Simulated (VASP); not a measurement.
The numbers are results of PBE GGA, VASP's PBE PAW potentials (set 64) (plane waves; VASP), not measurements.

The input files of a VASP run:

### INCAR
```
SYSTEM = TlCl
PREC = Accurate
ENCUT = 400
EDIFF = 1E-6
NELM = 100
ALGO = Normal
LREAL = .FALSE.
LASPH = .TRUE.
ISMEAR = 0
SIGMA = 0.05
GGA = PE
LMAXMIX = 4
LWAVE = .FALSE.
LCHARG = .FALSE.
ISIF = 2
```

**POSCAR**
```
TlCl
1
    3.9168000000     0.0000000000     0.0000000000
    0.0000000000     3.9168000000     0.0000000000
    0.0000000000     0.0000000000     3.9168000000
Tl Cl
1 1
Direct
  0.0000000000   0.0000000000   0.0000000000
  0.5000000000   0.5000000000   0.5000000000
```

### KPOINTS
```
Automatic mesh
0
Gamma
3 3 3
0 0 0
```

POTCAR, in this order: Tl_d Cl (PBE.64 set). Program: vasp_std.

**Question.** What will the output report for the number of irreducible k-points (NKPTS), number of bands (NBANDS), largest plane-wave count, number of space-group operations, FFT grid (NGX, NGY, NGZ)?

**Answer.** 
- number of irreducible k-points (NKPTS): 4
- number of bands (NBANDS): 14
- largest plane-wave count: 1095
- number of space-group operations: 48
- FFT grid (NGX, NGY, NGZ): 28 × 28 × 28

The compound is TlCl in the CsCl type structure. The cell was not relaxed at this level. The k-mesh is coarse (spacing up to 0.53 per Å, 2π included), so energies and gaps from this run may not be converged in it; the counts above are exact for these inputs. The run is one of a series of settings (KPOINTS 3×3×3 Γ-centred mesh against the base run), some of them coarse on purpose.
